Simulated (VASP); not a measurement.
# YC2 (P6_3/mmc) in VASP: relaxation of cell and atoms with r2SCAN+rVV10

Aim: the relaxation of cell and atoms of YC2 with r2SCAN+rVV10.

Program: VASP 6.6.1. These are calculated values, not measurements. Logs are shortened: lines on timing, memory, paths and dates and some standing lists are left out, and cuts for length are marked.

## Step 1: The structure

It takes space group P6_3/mmc (No. 194, hexagonal). Conventional cell: a = 3.619 Å, b = 3.619 Å, c = 4.487 Å, α = 90.00°, β = 90.00°, γ = 120.00°. Y (site symmetry -6m2) is surrounded by 11 C at 2.09 to 2.37 Å. C (site symmetry -3m) is surrounded by 8 C at 2.24 to 2.37 Å and 6 Y at 2.37 Å. Around C (site symmetry -6m2) lie 5 Y at 2.09 to 2.24 Å and 6 C at 2.37 Å.

Measurements of this composition are mostly on another form, of space group No. 139.

## Step 2: Relaxation of cell and atoms, r2SCAN+rVV10, target pressure 120 GPa, at which the enthalpy is minimised

File POSCAR:

```
YC2
1.0
    3.6190936031      0.0000000000      0.0000000000
   -1.8095468015      3.1342269989      0.0000000000
    0.0000000000      0.0000000000      4.4865818080
Y C
2 4
Direct
    0.3333333333      0.6666666667      0.7500000000
    0.6666666667      0.3333333333      0.2500000000
    0.0000000000      0.0000000000      0.0000000000
    0.0000000000      0.0000000000      0.5000000000
    0.3333333333      0.6666666667      0.2500000000
    0.6666666667      0.3333333333      0.7500000000
```

File INCAR.step1:

```
SYSTEM = YC2
PREC     = Accurate       ! precision mode
ENCUT    = 600            ! plane-wave cutoff, eV
ISMEAR   = 0              ! smearing method
SIGMA    = 0.1            ! smearing width, eV
LREAL    = .False.        ! projectors in reciprocal space
LASPH    = .True.         ! aspherical terms in the spheres
NELM     = 100            ! most SCF steps
GGA      = PE             ! functional
ALGO     = Normal         ! electronic algorithm
EDIFF    = 1E-4           ! SCF threshold, eV
LWAVE    = .True.         ! write WAVECAR
LCHARG   = .False.        ! write CHGCAR
```

File INCAR.step2:

```
SYSTEM = YC2
PREC     = Accurate       ! precision mode
ENCUT    = 600            ! plane-wave cutoff, eV
EDIFF    = 1E-7           ! SCF threshold, eV
ISMEAR   = 0              ! smearing method
SIGMA    = 0.1            ! smearing width, eV
LREAL    = .False.        ! projectors in reciprocal space
LASPH    = .True.         ! aspherical terms in the spheres
NELM     = 100            ! most SCF steps
ALGO     = Normal         ! electronic algorithm
ISIF     = 3              ! what is computed and relaxed
LWAVE    = .False.        ! write WAVECAR
LCHARG   = .False.        ! write CHGCAR
METAGGA  = R2SCAN         ! meta-GGA
LMIXTAU  = .True.       
LUSE_VDW = .True.       
IVDW_NL  = 2            
BPARAM   = 11.95        
CPARAM   = 0.0093       
IBRION   = 2              ! ionic algorithm
NSW      = 100            ! ionic steps
EDIFFG   = -0.002         ! ionic threshold
PSTRESS  = 1200.0       
ISTART   = 1
```

File KPOINTS:

```
Automatic mesh
0
Gamma
  12 12 8
  0 0 0
```

Potentials or basis: VASP PAW PBE potentials, release 64 (Y_sv, C).

On the command line:

```
$ cat potpaw_PBE.64/Y_sv/POTCAR potpaw_PBE.64/C/POTCAR > POTCAR
$ cp INCAR.step1 INCAR
$ mpirun -np 1 vasp_std > vasp.out
$ cp INCAR.step2 INCAR
$ mpirun -np 1 vasp_std > vasp.out
```

OUTCAR:

```text
SYSTEM = YC2
   PREC = Accurate
   ENCUT = 600
   EDIFF = 1E-7
   ISMEAR = 0
   LREAL = .False.
   LASPH = .True.
   NELM = 100
   ISIF = 3
   METAGGA = R2SCAN
   IVDW_NL = 2
   BPARAM = 11.95
   IBRION = 2
   NSW = 100
   EDIFFG = -0.002
   PSTRESS = 1200.0
   ISTART = 1

 ion  position               nearest neighbor table
   1  0.333  0.667  0.750-   6 2.09   6 2.09   6 2.09   5 2.24   5 2.24   3 2.37   4 2.37   4 2.37
                             3 2.37   4 2.37   3 2.37   2 3.07   2 3.07   2 3.07   2 3.07   2 3.07
   2  0.667  0.333  0.250-   5 2.09   5 2.09   5 2.09   6 2.24   6 2.24   3 2.37   4 2.37   3 2.37
                             4 2.37   3 2.37   4 2.37   1 3.07   1 3.07   1 3.07   1 3.07   1 3.07
   3  0.000  0.000  0.000-   1 2.37   2 2.37   1 2.37   2 2.37   2 2.37   1 2.37
   4  0.000  0.000  0.500-   1 2.37   2 2.37   1 2.37   2 2.37   2 2.37   1 2.37
   5  0.333  0.667  0.250-   2 2.09   2 2.09   2 2.09   1 2.24   1 2.24
   6  0.667  0.333  0.750-   1 2.09   1 2.09   1 2.09   2 2.24   2 2.24

  LATTYP: Found a hexagonal cell.
 ALAT       =     3.6190936031
 C/A-ratio  =     1.2396976426

  Lattice vectors:

 A1 = (   3.6190936031,   0.0000000000,   0.0000000000)
 A2 = (  -1.8095468015,   3.1342269989,   0.0000000000)
 A3 = (   0.0000000000,   0.0000000000,   4.4865818080)

Analysis of symmetry for initial positions (statically):
=====================================================================
 Subroutine PRICEL returns:
 Original cell was already a primitive cell.

 Routine SETGRP: Setting up the symmetry group for a
 hexagonal supercell.

 Subroutine GETGRP returns: Found 24 space group operations
 (whereof 12 operations were pure point group operations)
 out of a pool of 24 trial point group operations.

The static configuration has the point symmetry D_3d.
 The point group associated with its full space group is D_6h.

Analysis of symmetry for dynamics (positions and initial velocities):
=====================================================================
 Subroutine PRICEL returns:
 Original cell was already a primitive cell.

 Routine SETGRP: Setting up the symmetry group for a
 hexagonal supercell.

 Subroutine GETGRP returns: Found 24 space group operations
 (whereof 12 operations were pure point group operations)
 out of a pool of 24 trial point group operations.

The dynamic configuration has the point symmetry D_3d.
 The point group associated with its full space group is D_6h.

 Subroutine INISYM returns: Found 24 space group operations
 (whereof 12 operations are pure point group operations),
 and found     1 'primitive' translations

----------------------------------------------------------------------------------------

                                     Primitive cell

  volume of cell :      50.8916

  direct lattice vectors                    reciprocal lattice vectors
     3.619093603  0.000000000  0.000000000     0.276312279  0.159528968  0.000000000
    -1.809546802  3.134226999  0.000000000     0.000000000  0.319057937  0.000000000
     0.000000000  0.000000000  4.486581808     0.000000000  0.000000000  0.222886831

  length of vectors
     3.619093603  3.619093603  4.486581808     0.319057937  0.319057937  0.222886831

  position of ions in fractional coordinates (direct lattice)
     0.333333333  0.666666667  0.750000000
     0.666666667  0.333333333  0.250000000
     0.000000000  0.000000000  0.000000000
     0.000000000  0.000000000  0.500000000
     0.333333333  0.666666667  0.250000000
     0.666666667  0.333333333  0.750000000

  ion indices of the primitive-cell ions
   primitive index   ion index
                 1           1
                 2           2
                 3           3
                 4           4
                 5           5
                 6           6

----------------------------------------------------------------------------------------

 KPOINTS: Automatic mesh

Automatic generation of k-mesh.
 Grid dimensions read from file:
 generate k-points for:   12   12    8

 Generating k-lattice:

  Cartesian coordinates                     Fractional coordinates (reciprocal lattice)
     0.023026023  0.013294081  0.000000000     0.083333333  0.000000000  0.000000000
     0.000000000  0.026588161  0.000000000     0.000000000  0.083333333  0.000000000
     0.000000000  0.000000000  0.027860854     0.000000000  0.000000000  0.125000000

  Length of vectors
     0.026588161  0.026588161  0.027860854

  Shift w.r.t. Gamma in fractional coordinates (k-lattice)
     0.000000000  0.000000000  0.000000000

 Subroutine IBZKPT returns following result:
 ===========================================

 Found     95 irreducible k-points:

 Following reciprocal coordinates:
            Coordinates               Weight
  0.000000  0.000000  0.000000      1.000000
  0.083333  0.000000  0.000000      6.000000
  0.166667  0.000000  0.000000      6.000000
  0.250000  0.000000  0.000000      6.000000
  0.333333  0.000000  0.000000      6.000000
  0.416667  0.000000  0.000000      6.000000
[... 16 lines left out ...]
  0.250000  0.000000  0.125000     12.000000
  0.333333  0.000000  0.125000     12.000000
 [... further k-points ...]
   k-points           NKPTS =     95   k-points in BZ     NKDIM =     95   number of bands    NBANDS=     23
   number of dos      NEDOS =    301   number of ions     NIONS =      6
   total plane-waves  NPLWV =  32400
   dimension x,y,z NGX =    30 NGY =   30 NGZ =   36
   dimension x,y,z NGXF=    60 NGYF=   60 NGZF=   72
   ions per type =               2   4
   NGX,Y,Z   is equivalent  to a cutoff of  13.78, 13.78, 13.34 a.u.
   NGXF,Y,Z  is equivalent  to a cutoff of  27.56, 27.56, 26.68 a.u.
 SYSTEM =  YC2
   PREC   = accura    normal or accurate (medium, high low for compatibility)
   ISTART =      1    job   : 0-new  1-cont  2-samecut
   ICHARG =      0    charge: 1-file 2-atom 10-const
   ISPIN  =      1    spin polarized calculation?
   LNONCOLLINEAR =      F non collinear calculations
   LSORBIT =      F    spin-orbit coupling
   LASPH  =      T    aspherical Exc in radial PAW
   ENCUT  =  600.0 eV  44.10 Ry    6.64 a.u.   7.23  7.23  8.96*2*pi/ulx,y,z
   NELM   =    100;   NELMIN=  2; NELMDL=  0     # of ELM steps
   EDIFF  = 0.1E-06   stopping-criterion for ELM
   LREAL  =      F    real-space projection
   EDIFFG = -.2E-02   stopping-criterion for IOM
   NSW    =    100    number of steps for IOM
   IBRION =      2    ionic relax: 0-MD 1-quasi-New 2-CG
   NFREE  =      1    steps in history (QN), initial steepest desc. (CG)
   ISIF   =      3    stress and relaxation
   ISYM   =      2    0-nonsym 1-usesym 2-fastsym
   POTIM  = 0.5000    time-step for ionic-motion
   TEBEG  =    0.0;   TEEND  =   0.0 temperature during run
   PSTRESS= 1200.0 pullay stress
   NELECT =      38.0000    total number of electrons
   NUPDOWN=      -1.0000    fix difference up-down
   EMIN   =  10.00;   EMAX   =-10.00  energy-range for DOS
   EFERMI =   0.00;   METHOD = LEGACY
   ISMEAR =     0;   SIGMA  =   0.10  broadening in eV -4-tet -1-fermi 0-gaus
   EFERMI_NEDOS =   21; number of points for ismear=-14 and -15
   IALGO  =     38    algorithm
   IMIX   =      4    mixing-type and parameters
     AMIX     =   0.40;   BMIX     =  1.00
     AMIX_MAG =   1.60;   BMIX_MAG =  1.00
  volume/ion in A,a.u.               =       8.48        57.24
  Fermi-wavevector in a.u.,A,eV,Ry     =   1.485208  2.806637 30.012332  2.205844
  Thomas-Fermi vector in A             =   2.598649
   LORBIT       =      0    0 simple, 1 ext, 2 COOP (PROOUT), +10 PAW based schemes
   METAGGA = R2SCAN    functional components
   LHFCALC =     F    Hartree Fock is set to
   AEXX    =    0.0000 exact exchange contribution
   IVDW_NL    =     2    kernel type
   BPARAM     =11.9500
   IVDW    =     0    specifies the selected vdW correction
   LEPSILON=     F    determine dielectric tensor
   LRPA    =     F    only Hartree local field effects (RPA)
 conjugate gradient relaxation of ions
 non-spin polarized calculation
 Gauss-broadening in eV      SIGMA  =   0.10
  energy-cutoff  :      600.00
  volume of cell :       50.89
 maximum number of plane-waves:      1716
 NGX is ok and might be reduce to    30
   NGX = 15   NGY = 15   NGZ = 17

--------------------------------------- Ionic step        1  -------------------------------------------

 number of electron      38.0000001 magnetization

 Free energy of the ion-electron system (eV)
  ---------------------------------------------------
  ext. energy  EPLUGINS =         0.00000000
  ---------------------------------------------------
  free energy    TOTEN  =       -63.72801083 eV

  energy without entropy =      -63.70987238  energy(sigma->0) =      -63.71894161

------------------------ aborting loop because EDIFF is reached ----------------------------------------

  FORCE on cell =-STRESS in cart. coord.  units (eV):
  Direction    XX          YY          ZZ          XY          YZ          ZX
  --------------------------------------------------------------------------------------
  -------------------------------------------------------------------------------------
  Total       38.3548550     38.3548550     37.6694845      0.0000000      0.0000000      0.0000000
  in kB     1207.4942545   1207.4942544   1185.9173017      0.0000000      0.0000000      0.0000000
  external PRESSURE =       0.3019369 kB  Pullay stress =    1200.0000000 kB
[... 69 lines left out ...]
  enthalpy is  TOTEN    =       -25.6117534613 eV   P V=       38.1252397283

--------------------------------------- Ionic step        3  -------------------------------------------

 number of electron      38.0000001 magnetization

 Free energy of the ion-electron system (eV)
  ---------------------------------------------------
  ext. energy  EPLUGINS =         0.00000000
  ---------------------------------------------------
  free energy    TOTEN  =       -63.73428925 eV

  energy without entropy =      -63.71578144  energy(sigma->0) =      -63.72503534

 E-fermi :   8.4860     XC(G=0): -14.5756

 val. band max:        8.4836556370   @ k =   0.2500   0.2500   0.1250
 cond. band min:       8.4921567049   @ k =   0.2500   0.2500   0.3750
 fundamental gap:      0.0085010680
 Fermi energy:         8.4860221915

 k-point     1 :       0.0000    0.0000    0.0000
  band No.  band energies     occupation
      1     -33.4914      2.00000
      2     -32.8722      2.00000
      3     -14.5514      2.00000
      4     -13.2986      2.00000
      5     -13.2986      2.00000
      6     -12.6560      2.00000
[... 613 lines left out ...]
     22      10.2360      0.00000
     23      10.8762      0.00000

 [... further k-points ...]

------------------------ aborting loop because EDIFF is reached ----------------------------------------

  FORCE on cell =-STRESS in cart. coord.  units (eV):
  Direction    XX          YY          ZZ          XY          YZ          ZX
  --------------------------------------------------------------------------------------
  -------------------------------------------------------------------------------------
  Total       38.1247248     38.1247248     38.1179935      0.0000000      0.0000000      0.0000000
  in kB     1200.0768272   1200.0768271   1199.8649414      0.0000000      0.0000000      0.0000000
  external PRESSURE =       0.0061986 kB  Pullay stress =    1200.0000000 kB
[... 21 lines left out ...]
  FREE ENERGIE OF THE ION-ELECTRON SYSTEM (eV)
  ---------------------------------------------------
  free  energy   TOTEN  =       -63.7342892456 eV

  energy  without entropy=      -63.7157814392  energy(sigma->0) =      -63.72503534

  enthalpy is  TOTEN    =       -25.6120051314 eV   P V=       38.1222841142

 reached required accuracy - stopping structural energy minimisation
```

It took 22 min on 1 thread of Intel Xeon Platinum 8259CL at 2.50GHz (Skylake/Cascade Lake), shared host; peak memory 0.4 GiB.

What came out:

```yaml
Free_energy: -63.7343 eV
Relaxed_volume: 8.48 Å³/atom
Relaxed_cell: a = 3.624 Å, b = 3.624 Å, c = 4.476 Å, α = 90.00°, β = 90.00°, γ = 120.00°
Space_group_after_relaxing_to_0.05_Å: P6_3/mmc (No. 194)
Energy_change_on_relaxing_the_enthalpy_is_what_falls: -1.0 meV/atom
Ionic_steps: 3
Pressure_after_relaxing: 120.0 GPa
Band_gap_on_the_k_mesh: none (metal or under the smearing width)
```

The path:
| step | energy change (eV) | largest force (eV/Å) | pressure (GPa) | volume (Å³) |
| --- | --- | --- | --- | --- |
| 1 | 0.0000 | 0.0000 | 120.03 | 50.89 |
| 2 | -0.0090 | 0.0000 | 119.99 | 50.90 |
| 3 | -0.0063 | 0.0000 | 120.00 | 50.90 |

Final structure:
```
CELL_PARAMETERS angstrom
3.62352 0.00000 0.00000
-1.81176 3.13806 0.00000
0.00000 0.00000 4.47627
ATOMIC_POSITIONS crystal
Y 0.33333 0.66667 0.75000
Y 0.66667 0.33333 0.25000
C 0.00000 0.00000 0.00000
C 0.00000 0.00000 0.50000
C 0.33333 0.66667 0.25000
C 0.66667 0.33333 0.75000
```

Caveat: the cell is relaxed towards a set pressure, so the enthalpy falls and the energy may rise; the PAW data sets were made with another functional, which shifts forces and pressure a little; pairwise dispersion overbinds metals, which lowers pressure and volume.
